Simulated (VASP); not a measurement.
These are LDA (Ceperley-Alder, Perdew-Zunger), VASP's LDA PAW potentials (set 64) (plane waves; VASP) values and carry that method's errors.

The input files of a VASP run:

KPOINTS:
```
Automatic mesh
0
Gamma
12 12 1
0 0 0
```

**POSCAR**
```
CdI2 monolayer
1.0
  4.1769292732   0.0000000000   0.0000000000
 -2.0884646366   3.6173271355   0.0000000000
  0.0000000000   0.0000000000  18.9235358726
I Cd
2 1
Direct
  0.6666670000   0.3333330000   0.4120250000
  0.3333330000   0.6666670000   0.5879750000
  0.0000000000   0.0000000000   0.5000000000
```

**INCAR**
```
! general
SYSTEM  = CdI2 monolayer
PREC    = Normal
ENCUT   = 400   ! plane-wave cut-off (eV)
LREAL   = F
LASPH   = T   ! aspherical one-centre terms

! electronic loop
EDIFF   = 1E-5
NELM    = 100   ! most electronic steps
NELMIN  = 4
ALGO    = Normal
LMAXMIX = 4   ! l cut-off of mixed one-centre charges

! smearing
ISMEAR  = 0
SIGMA   = 0.05   ! width (eV)

! ions
IBRION  = 2   ! conjugate gradients
NSW     = 50
ISIF    = 4   ! ions and shape, fixed volume
EDIFFG  = -0.03

! output
LWAVE   = T
LCHARG  = F
```

POTCAR, in this order: I Cd (LDA.64 set). Program: vasp_std.

Unless said otherwise, spin-orbit coupling is left out, though it shifts the bands of the heavy elements here.

Predict the energy per atom (σ→0), band gap (on the k-mesh).

```
Item                               Value
------------------------  --------------
energy per atom (σ→0)     -2.352 eV/atom
band gap (on the k-mesh)         2.32 eV
```

File OSZICAR:
```
...
DAV:   5    -0.705427379818E+01   -0.10380E-04   -0.25195E-05   693   0.450E-02    0.318E-02
DAV:   6    -0.705431319539E+01   -0.39397E-04   -0.52296E-05   645   0.346E-02    0.977E-03
DAV:   7    -0.705437599370E+01   -0.62798E-04   -0.87359E-06   590   0.150E-02    0.893E-03
DAV:   8    -0.705450107889E+01   -0.12509E-03   -0.33826E-05   652   0.209E-02    0.398E-03
DAV:   9    -0.705452893629E+01   -0.27857E-04   -0.31176E-06   690   0.780E-03    0.347E-03
DAV:  10    -0.705454364550E+01   -0.14709E-04   -0.87258E-07   649   0.373E-03    0.182E-03
DAV:  11    -0.705455354674E+01   -0.99012E-05   -0.46566E-07   671   0.291E-03
   3 F= -.70545535E+01 E0= -.70545535E+01  d E =-.350121E-02
```

The cell is a sheet with vacuum, built from CdI2 (1T layered).
